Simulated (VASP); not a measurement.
Level of theory: revPBE GGA, VASP's PBE PAW potentials (set 64) (plane waves; VASP).

A VASP calculation is set up with these files.

**KPOINTS**
```
Regular mesh
0
Gamma
 14 14 14
0 0 0
```

INCAR:
```
EDIFF = 1E-7   # SCF stop (eV)
ISIF = 2   # forces and stress, cell fixed
GGA = RE   # revPBE
NELM = 100
ENCUT = 520   # plane-wave cut-off (eV)
LCHARG = .FALSE.
LREAL = .FALSE.
SYSTEM = NbC
PREC = Accurate
LWAVE = .FALSE.
ISMEAR = 1
LASPH = .TRUE.   # aspherical one-centre terms
LMAXMIX = 4   # l cut-off of mixed one-centre charges
ALGO = Normal   # blocked Davidson
SIGMA = 0.1   # width (eV)
```

### POSCAR
```
NbC
1.0
  0.0000000000   2.2922828561   2.2922828561
  2.2922828561   0.0000000000   2.2922828561
  2.2922828561   2.2922828561   0.0000000000
Nb C
1 1
Cart
  0.0000000000   0.0000000000   0.0000000000
  2.2922828561   2.2922828561   2.2922828561
```

POTCAR, in this order: Nb_sv C (PBE.64 set). Program: vasp_std.

Output

File OSZICAR:
```
       N       E                     dE             d eps       ncg     rms          rms(c)
DAV:   1     0.147565726177E+03    0.14757E+03   -0.91922E+03  2504   0.140E+03
DAV:   2    -0.137874437788E+02   -0.16135E+03   -0.15448E+03  2836   0.489E+02
DAV:   3    -0.228505228248E+02   -0.90631E+01   -0.86463E+01  3780   0.934E+01
DAV:   4    -0.233753677840E+02   -0.52484E+00   -0.52069E+00  3624   0.222E+01
DAV:   5    -0.233987262441E+02   -0.23358E-01   -0.23332E-01  4056   0.399E+00    0.121E+01
DAV:   6    -0.198529416451E+02    0.35458E+01   -0.20431E+01  3872   0.380E+01    0.392E+00
DAV:   7    -0.196696006483E+02    0.18334E+00   -0.10132E+00  3688   0.102E+01    0.209E+00
DAV:   8    -0.196652562587E+02    0.43444E-02   -0.13222E-01  3624   0.423E+00    0.665E-01
DAV:   9    -0.196625681010E+02    0.26882E-02   -0.19536E-02  3460   0.136E+00    0.305E-01
DAV:  10    -0.196630099990E+02   -0.44190E-03   -0.14993E-03  4100   0.463E-01    0.919E-02
DAV:  11    -0.196629582183E+02    0.51781E-04   -0.37348E-04  3192   0.146E-01    0.219E-02
DAV:  12    -0.196629595367E+02   -0.13185E-05   -0.32261E-05  3720   0.886E-02    0.732E-03
DAV:  13    -0.196629592746E+02    0.26212E-06   -0.10700E-06  4004   0.926E-03    0.497E-03
DAV:  14    -0.196629594739E+02   -0.19928E-06   -0.47541E-07  3252   0.120E-02    0.268E-03
DAV:  15    -0.196629593886E+02    0.85355E-07   -0.61218E-08  1748   0.298E-03
   1 F= -.19662959E+02 E0= -.19662730E+02  d E =-.688711E-03
```

**OUTCAR**
```
------------------------ aborting loop because EDIFF is reached ----------------------------------------
  FORCE on cell =-STRESS in cart. coord.  units (eV):
  Direction    XX          YY          ZZ          XY          YZ          ZX
  --------------------------------------------------------------------------------------
  Total       -2.2628357     -2.2628357     -2.2628357      0.0000000      0.0000000      0.0000000
  in kB     -150.4973978   -150.4973978   -150.4973978      0.0000000      0.0000000      0.0000000
  external PRESSURE =    -150.4973978 kB  Pullay stress =       0.0000000 kB
  volume of cell :       24.09
      direct lattice vectors                 reciprocal lattice vectors
     0.000000000  2.292282856  2.292282856    -0.218123169  0.218123169  0.218123169
     2.292282856  0.000000000  2.292282856     0.218123169 -0.218123169  0.218123169
     2.292282856  2.292282856  0.000000000     0.218123169  0.218123169 -0.218123169
  FREE ENERGIE OF THE ION-ELECTRON SYSTEM (eV)
  ---------------------------------------------------
  free  energy   TOTEN  =       -19.6629593886 eV

  energy  without entropy=      -19.6622706773  energy(sigma->0) =      -19.66272982
```
(Selected blocks of OUTCAR.)

The compound is NbC in the rock salt structure. This cell is one point of a volume scan, at 1.06 of the reference volume. The electron count is odd and the run is not spin-polarised, which forces a metal.
